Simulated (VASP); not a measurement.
Calculation: r2SCAN meta-GGA, VASP's PBE PAW potentials (set 64) (plane waves; VASP).

Input for VASP

KPOINTS:
```
kpoints
0
gamma
  5 5 5
```

File POSCAR:
```
CuGaSe2
1
   -2.8010473963     2.8010473963     5.5500917627
    2.8010473963    -2.8010473963     5.5500917627
    2.8010473963     2.8010473963    -5.5500917627
Ga Cu Se
2 2 4
Direct
  0.5000000000   0.5000000000   1.0000000000
  0.2500000000   0.7500000000   0.5000000000
  0.0000000000   1.0000000000   1.0000000000
  0.7500000000   0.2500000000   0.5000000000
  0.8750000000   0.8792026321   0.5042026321
  0.1207973679   0.6250000000   0.9957973679
  0.3750000000   0.3707973679   0.4957973679
  0.6292026321   0.1250000000   0.0042026321
```

INCAR:
```
EDIFFG = -0.02
PREC = Accurate
LWAVE = .FALSE.
METAGGA = R2SCAN
SIGMA = 0.05   ! width (eV)
NSW = 60   ! most ionic steps
NELM = 100   ! most electronic steps
LMIXTAU = .TRUE.
SYSTEM = CuGaSe2
ISIF = 3
ENCUT = 400   ! plane-wave cut-off (eV)
LMAXMIX = 4   ! l cut-off of mixed one-centre charges
ALGO = Normal   ! blocked Davidson
LASPH = .TRUE.
IBRION = 2
ISMEAR = 0   ! Gaussian
LCHARG = .FALSE.
LREAL = .FALSE.
EDIFF = 1E-6   ! SCF stop (eV)
```

POTCAR, in this order: Ga_d Cu Se (PBE.64 set). Program: vasp_std.

### Question
Predict the energy per atom (σ→0), volume per atom, band gap (on the k-mesh).

### Answer

| Property | Value |
|---|---|
| energy per atom (σ→0) | -1283.1 kJ/mol of atoms |
| band gap (on the k-mesh) | 0.57 eV |
| volume per atom | 21.75 Å³/atom |

### OSZICAR
```
...
DAV:   2    -0.106388759513E+03    0.42468E-03   -0.82062E-03  1789   0.173E+00    0.103E-01
DAV:   3    -0.106388515504E+03    0.24401E-03   -0.19318E-03  1880   0.899E-01    0.508E-02
DAV:   4    -0.106388485011E+03    0.30494E-04   -0.21730E-04  2277   0.108E-01    0.190E-02
DAV:   5    -0.106388484223E+03    0.78783E-06   -0.37759E-05  2146   0.882E-02    0.800E-03
DAV:   6    -0.106388482687E+03    0.15359E-05   -0.93455E-06  1894   0.238E-02    0.236E-03
DAV:   7    -0.106388484685E+03   -0.19977E-05   -0.38551E-06  1492   0.149E-02    0.102E-03
DAV:   8    -0.106388484175E+03    0.51004E-06   -0.45759E-07   918   0.458E-03
   2 F= -.10638848E+03 E0= -.10638848E+03  d E =-.200423E-03
```

The compound is CuGaSe2 in the chalcopyrite structure. This run relaxes it. Symmetry was kept, so distortions that lower it aren't found. The start is the result of an earlier pass.
